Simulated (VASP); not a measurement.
Input for VASP

### KPOINTS
```
Automatic mesh
0
Gamma
6 6 6
0 0 0
```

File POSCAR:
```
SrSe
1
    0.0000000000     3.1200000000     3.1200000000
    3.1200000000     0.0000000000     3.1200000000
    3.1200000000     3.1200000000     0.0000000000
Sr Se
1 1
Direct
  0.0000000000   0.0000000000   0.0000000000
  0.5000000000   0.5000000000   0.5000000000
```

**INCAR**
```
SYSTEM = SrSe
PREC = Accurate
ENCUT = 400
EDIFF = 1E-6
NELM = 100
ALGO = Normal
LREAL = .FALSE.
LASPH = .TRUE.
ISMEAR = 0
SIGMA = 0.8
GGA = PE
LMAXMIX = 4
LWAVE = .FALSE.
LCHARG = .FALSE.
ISIF = 2
```

POTCAR, in this order: Sr_sv Se (PBE.64 set). Program: vasp_std.

Task: What happens when VASP runs on this input?

Result: There is a fault: SIGMA is far too large. The run ends without an error. Against the sound run, the energy per atom (σ→0) rises by 0.001 eV/atom; the pressure falls by 0.01 GPa; the band gap stays essentially unchanged.

### standard output
```
 POSCAR found type information on POSCAR SrSe
 POSCAR found :  2 types and       2 ions
 Reading from existing POTCAR
 Reading from existing POTCAR
 LDA part: xc-table for (Slater+PW92), standard interpolation
 POSCAR, INCAR and KPOINTS ok, starting setup
 WAVECAR not read
 entering main loop
       N       E                     dE             d eps       ncg     rms          rms(c)
DAV:   1     0.666550537761E+02    0.66655E+02   -0.65013E+03   384   0.978E+02
DAV:   2    -0.564778772928E+01   -0.72303E+02   -0.67430E+02   472   0.194E+02
DAV:   3    -0.929733993238E+01   -0.36496E+01   -0.36289E+01   504   0.430E+01
DAV:   4    -0.949505548155E+01   -0.19772E+00   -0.19760E+00   620   0.848E+00
DAV:   5    -0.949646098406E+01   -0.14055E-02   -0.14055E-02   496   0.912E-01    0.158E+01
DAV:   6    -0.926328386515E+01    0.23318E+00   -0.46791E-01   460   0.363E+00    0.101E+01
DAV:   7    -0.926623801538E+01   -0.29542E-02   -0.32700E-01   544   0.353E+00    0.185E+00
DAV:   8    -0.926278443980E+01    0.34536E-02   -0.48827E-02   468   0.115E+00    0.403E-01
DAV:   9    -0.926302132881E+01   -0.23689E-03   -0.16234E-03   480   0.301E-01    0.151E-01
DAV:  10    -0.926336476105E+01   -0.34343E-03   -0.31030E-04   448   0.130E-01    0.211E-02
DAV:  11    -0.926338877116E+01   -0.24010E-04   -0.33127E-05   540   0.376E-02    0.249E-02
DAV:  12    -0.926339129105E+01   -0.25199E-05   -0.55016E-06   476   0.154E-02    0.868E-03
DAV:  13    -0.926339133137E+01   -0.40322E-07   -0.30516E-07   308   0.405E-03
   1 F= -.92633913E+01 E0= -.92599998E+01  d E =-.678297E-02
```

File OUTCAR:
```
------------------------ aborting loop because EDIFF is reached ----------------------------------------
  FORCE on cell =-STRESS in cart. coord.  units (eV):
  Direction    XX          YY          ZZ          XY          YZ          ZX
  --------------------------------------------------------------------------------------
  Total        0.4840834      0.4840834      0.4840834     -0.0000000      0.0000000      0.0000000
  in kB       12.7684154     12.7684154     12.7684154     -0.0000000      0.0000000      0.0000000
  external PRESSURE =      12.7684154 kB  Pullay stress =       0.0000000 kB
  volume of cell :       60.74
      direct lattice vectors                 reciprocal lattice vectors
     0.000000000  3.120000000  3.120000000    -0.160256410  0.160256410  0.160256410
     3.120000000  0.000000000  3.120000000     0.160256410 -0.160256410  0.160256410
     3.120000000  3.120000000  0.000000000     0.160256410  0.160256410 -0.160256410
 POSITION                                       TOTAL-FORCE (eV/Angst)
 -----------------------------------------------------------------------------------
      0.00000      0.00000      0.00000         0.000000     -0.000000      0.000000
      3.12000      3.12000      3.12000        -0.000000      0.000000     -0.000000
 -----------------------------------------------------------------------------------
    total drift:                               -0.000000      0.000000      0.000000
  FREE ENERGIE OF THE ION-ELECTRON SYSTEM (eV)
  ---------------------------------------------------
  free  energy   TOTEN  =        -9.2633913314 eV

  energy  without entropy=       -9.2566083604  energy(sigma->0) =       -9.25999985
```
(Selected blocks of OUTCAR.)

To mend it, set SIGMA = 0.05.

The mended run (PBE GGA, plane waves, VASP's PBE PAW potentials (set 64)) converges, and its OSZICAR ends with
```
   1 F= -.92625615E+01 E0= -.92625615E+01  d E =-.692061E-22
```

The compound is SrSe in the rock salt structure. The cell was not relaxed at this level.
